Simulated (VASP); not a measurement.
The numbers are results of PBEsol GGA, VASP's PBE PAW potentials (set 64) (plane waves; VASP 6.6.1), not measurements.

The input files of a VASP run:

### KPOINTS
```
k-points along high-symmetry lines
15
Line-mode
Reciprocal
  0.000000   0.000000   0.000000 ! GAMMA
  0.500000   0.000000   0.500000 ! X

  0.500000   0.000000   0.500000 ! X
  0.625000   0.250000   0.625000 ! U

  0.375000   0.375000   0.750000 ! K
  0.000000   0.000000   0.000000 ! GAMMA

  0.000000   0.000000   0.000000 ! GAMMA
  0.500000   0.500000   0.500000 ! L

  0.500000   0.500000   0.500000 ! L
  0.500000   0.250000   0.750000 ! W

  0.500000   0.250000   0.750000 ! W
  0.500000   0.000000   0.500000 ! X
```

### INCAR
```
SYSTEM = HfN
PREC = Accurate
ENCUT = 520
EDIFF = 1E-7
NELM = 100
ALGO = Normal
LREAL = .FALSE.
LASPH = .TRUE.
ISMEAR = 0
SIGMA = 0.05
GGA = PS
LMAXMIX = 6
LWAVE = .FALSE.
LCHARG = .FALSE.
LORBIT = 11
ICHARG = 11
```

POSCAR:
```
HfN
1
    0.0000000000     2.2451892950     2.2451892950
    2.2451892950     0.0000000000     2.2451892950
    2.2451892950     2.2451892950     0.0000000000
Hf N
1 1
Direct
  0.0000000000   0.0000000000   0.0000000000
  0.5000000000   0.5000000000   0.5000000000
```

POTCAR, in this order: Hf_pv N (PBE.64 set). Program: vasp_std. Read from the step before: CHGCAR.

The resulting files:

File OSZICAR:
```
       N       E                     dE             d eps       ncg     rms          rms(c)
DAV:   1     0.366501454053E+02    0.36650E+02   -0.83085E+03  1980   0.128E+03
DAV:   2    -0.181751938179E+02   -0.54825E+02   -0.50723E+02  2504   0.248E+02
DAV:   3    -0.207077046682E+02   -0.25325E+01   -0.24318E+01  2629   0.404E+01
DAV:   4    -0.207441351870E+02   -0.36431E-01   -0.35723E-01  2535   0.426E+00
DAV:   5    -0.207449695003E+02   -0.83431E-03   -0.79980E-03  2484   0.449E-01
DAV:   6    -0.207450032618E+02   -0.33762E-04   -0.33715E-04  2632   0.630E-02
DAV:   7    -0.207450040419E+02   -0.78008E-06   -0.77836E-06  2469   0.905E-03
DAV:   8    -0.207450040787E+02   -0.36769E-07   -0.35872E-07  1995   0.149E-03
   1 F= -.20745004E+02 E0= -.20743316E+02  d E =-.337678E-02
```

File OUTCAR:
```
 val. band max:        7.9069757768   @ k =   0.0357   0.0000   0.0357

 cond. band min:       7.9805101433   @ k =   0.0000   0.0000   0.0000



 k-point     1 :       0.0000    0.0000    0.0000
  band No.  band energies     occupation
      1     -22.6256      2.00000
      2     -22.6256      2.00000
      3     -22.6256      2.00000
      4      -9.1845      2.00000
      5       5.3585      2.00000
      6       5.3585      2.00000
      7       5.3585      2.00000
      8       7.9805      0.80601
      9       7.9805      0.80601
     10       7.9805      0.80601
     11      10.3510      0.00000

 k-point     2 :       0.0357    0.0000    0.0357
  band No.  band energies     occupation
      1     -22.6396      2.00000
      2     -22.6298      2.00000
      3     -22.6298      2.00000
      4      -9.1428      2.00000
      5       5.0785      2.00000
      6       5.2954      2.00000
      7       5.2954      2.00000
      8       7.9070      1.93339
      9       8.1116      0.00008
     10       8.1116      0.00008
     11      10.3776      0.00000

 k-point     3 :       0.0714    0.0000    0.0714
  band No.  band energies     occupation
      1     -22.6804      2.00000
      2     -22.6423      2.00000
      3     -22.6423      2.00000
      4      -9.0219      2.00000
      5       4.4174      2.00000
      6       5.1410      2.00000
      7       5.1410      2.00000
      8       7.6995      2.00000
      9       8.4678      0.00000
     10       8.4678      0.00000
     11      10.4516      0.00000

 k-point     4 :       0.1071    0.0000    0.1071
  band No.  band energies     occupation
      1     -22.7442      2.00000
      2     -22.6624      2.00000
      3     -22.6624      2.00000
      4      -8.8354      2.00000
      5       3.6365      2.00000
      6       4.9570      2.00000
      7       4.9570      2.00000
      8       7.3906      2.00000
      9       8.9804      0.00000
     10       8.9804      0.00000
...
```

The density is held fixed in this step, so its total energy and stress have no physical meaning. The occupations rest on a Fermi level found from the k-points of the path alone, not from a uniform mesh, so they aren't reliable either. The printed band maximum and minimum follow from these occupations and don't mark a gap: HfN is a metal here. Unless said otherwise, spin-orbit coupling is left out, though it shifts the bands of the heavy elements here.

The structure comes from a measured HfN entry (Fm-3m) of the Crystallography Open Database, whose conditions weren't checked. It was relaxed first. The electron count is odd and the run is not spin-polarised, which forces a metal.
